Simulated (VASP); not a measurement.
Write the native input for VASP 6.6.1 that does the following.

```yaml
Task: relaxation of cell and atoms
Functional: PBE
Potentials_or_basis: VASP PAW PBE potentials, release 64 (Ta_pv, Sn_d)
Cutoff: 520 eV
k_mesh: 6 × 6 × 6
Occupations: gaussian, width 0.15 eV
Spin: no spin polarisation
Further_INCAR_settings: PREC = Normal; ALGO = Fast; EDIFF = 0.0001; IBRION = 2; EDIFFG = -0.08; NSW = 24; ISIF = 3
```

The structure of TaSn lies in POSCAR:

```
TaSn
1.0
    0.0000000000      2.8571768600      2.8571768600
    2.8571768600      0.0000000000      2.8571768600
    2.8571768600      2.8571768600      0.0000000000
Ta Sn
1 1
Direct
    0.5000000000      0.5000000000      0.5000000000
    0.2500000000      0.2500000000      0.2500000000
```

The cell was built by a generator and needn't be a form met in nature.

The input as run:

INCAR

```
PREC = Normal
ENCUT = 520
EDIFF = 1E-4
ISMEAR = 0
SIGMA = 0.15
LREAL = False
LASPH = True
NELM = 60
ALGO = Fast
ISIF = 3
LWAVE = False
LCHARG = False
GGA = PE
IBRION = 2
NSW = 24
EDIFFG = -0.08
KPAR = 2
```

KPOINTS

```
Automatic mesh
0
Gamma
  6 6 6
```

Potentials or basis: VASP PAW PBE potentials, release 64 (Ta_pv, Sn_d).

Launch:

```sh
$ cat potpaw_PBE.64/Ta_pv/POTCAR potpaw_PBE.64/Sn_d/POTCAR > POTCAR
$ mpirun -np 2 vasp_std > vasp.out
```

Results of the run:

The relaxed volume is 31.62 Å³/atom, the relaxed cell is a = 4.472 Å, b = 4.472 Å, c = 4.472 Å, α = 60.00°, β = 60.00°, γ = 60.00° and the space group after relaxing (to 0.05 Å) is F-43m (No. 216). The energy gained by relaxing is 745.9 meV/atom and the ionic steps are 6. The pressure after relaxing is 0.0 GPa. The band gap on the k mesh is none (metal or under the smearing width).

Caveat: the volume moved by over 15 % at a fixed basis, so the end points are rough.

It took 18 s on 2 MPI ranks on Intel(R) Xeon(R) 6975P-C (Granite Rapids), with other jobs on the host, peak memory 0.13 GiB a rank.
